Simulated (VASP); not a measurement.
Calculation: PBE GGA, VASP's PBE PAW potentials (set 64) (plane waves; VASP).

VASP input:

KPOINTS:
```
Automatic
0
Gamma
 11 11 6
0 0 0
```

INCAR:
```
SYSTEM = Dy
PREC = Accurate
ENCUT = 400
EDIFF = 1E-6
NELM = 100
ALGO = Normal
LREAL = .FALSE.
LASPH = .TRUE.
ISMEAR = 1
SIGMA = 0.1
GGA = PE
LMAXMIX = 6
LWAVE = .FALSE.
LCHARG = .FALSE.
ISIF = 2
```

POSCAR:
```
Dy
1
    1.7516610000    -3.0982320000     0.0000000000
    1.7516610000     3.0982320000     0.0000000000
    0.0000000000     0.0000000000     5.6922420000
Dy
2
Direct
  0.3333330000   0.6666670000   0.2500000000
  0.6870020000   0.3536680000   0.7500000000
```

POTCAR, in this order: Dy_3 (PBE.64 set). Program: vasp_std.

The run wrote:

OSZICAR:
```
       N       E                     dE             d eps       ncg     rms          rms(c)
DAV:   1     0.432402326636E+02    0.43240E+02   -0.77682E+03  6376   0.103E+03
DAV:   2    -0.616238739156E+01   -0.49403E+02   -0.48386E+02  6464   0.278E+02
DAV:   3    -0.893739120805E+01   -0.27750E+01   -0.25989E+01  8907   0.361E+01
DAV:   4    -0.903575488606E+01   -0.98364E-01   -0.96428E-01  8135   0.770E+00
DAV:   5    -0.903921943465E+01   -0.34645E-02   -0.34586E-02  9282   0.983E-01    0.242E+01
DAV:   6    -0.904240612986E+01   -0.31867E-02   -0.22234E-02  9632   0.139E+00    0.144E+01
DAV:   7    -0.905170124952E+01   -0.92951E-02   -0.40749E-02  9566   0.191E+00    0.243E-01
DAV:   8    -0.905138715910E+01    0.31409E-03   -0.23233E-03  7924   0.398E-01    0.628E-02
DAV:   9    -0.905139831655E+01   -0.11157E-04   -0.21124E-04  8071   0.133E-01    0.297E-02
DAV:  10    -0.905139185337E+01    0.64632E-05   -0.31415E-05  8119   0.457E-02    0.344E-02
DAV:  11    -0.905139265017E+01   -0.79680E-06   -0.29806E-06  7009   0.149E-02
   1 F= -.90513927E+01 E0= -.90519215E+01  d E =0.158666E-02
```

File OUTCAR:
```
------------------------ aborting loop because EDIFF is reached ----------------------------------------
  FORCE on cell =-STRESS in cart. coord.  units (eV):
  Direction    XX          YY          ZZ          XY          YZ          ZX
  --------------------------------------------------------------------------------------
  Total        0.9752830      0.4471946      0.0335994     -0.0772044      0.0000000      0.0000000
  in kB       25.2908781     11.5965766      0.8712941     -2.0020510      0.0000000      0.0000000
  external PRESSURE =      12.5862496 kB  Pullay stress =       0.0000000 kB
  volume of cell :       61.78
      direct lattice vectors                 reciprocal lattice vectors
     1.751661000 -3.098232000  0.000000000     0.285443359 -0.161382363  0.000000000
     1.751661000  3.098232000  0.000000000     0.285443359  0.161382363  0.000000000
     0.000000000  0.000000000  5.692242000     0.000000000  0.000000000  0.175677703
 POSITION                                       TOTAL-FORCE (eV/Angst)
 -----------------------------------------------------------------------------------
      1.75166      1.03275      1.42306         0.070732     -0.020274      0.000000
      1.82290     -1.03275      4.26918        -0.070732      0.020274      0.000000
 -----------------------------------------------------------------------------------
    total drift:                                0.000001      0.000000      0.000000
  FREE ENERGIE OF THE ION-ELECTRON SYSTEM (eV)
  ---------------------------------------------------
  free  energy   TOTEN  =        -9.0513926502 eV

  energy  without entropy=       -9.0529793148  energy(sigma->0) =       -9.05192154
```
(Selected blocks of OUTCAR.)

The 4f electrons are frozen in the core of the lanthanide potential, so 4f levels, which can set the real gap, and their magnetism are missing.

The compound is Dy in the hcp structure. The cell was not relaxed at this level, atoms are displaced from their ideal sites.
